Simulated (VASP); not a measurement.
A periodic (110) film of CdTe (zinc blende) under biaxial in-plane strain, normal axis and ions relaxed with PBEsol. Gaps from mBJ with SOC in VASP (PAW), over mesh and path in the film cell's folded zone.

Strain is counted from a cubic lattice constant of 6.48 Å, at which the film is still slightly compressed in PBEsol: its normal axis relaxes to a little more than the cubic length.

| strain (%) | gap (eV) |
|---|---|
| -1 | 1.528 |
| +0 | 1.541 |
| +1 | 1.492 |

Problem. Take the slope on the side of compression and predict the gap at -3 %.

Solution. The slope is 0.013 eV per cent, which gives 1.541 + (0.013)(-3) = 1.50 eV. The run gave 1.48 eV, -0.02 eV from the line.

The compound is CdTe in the zinc blende structure. The cell was not relaxed at this level.
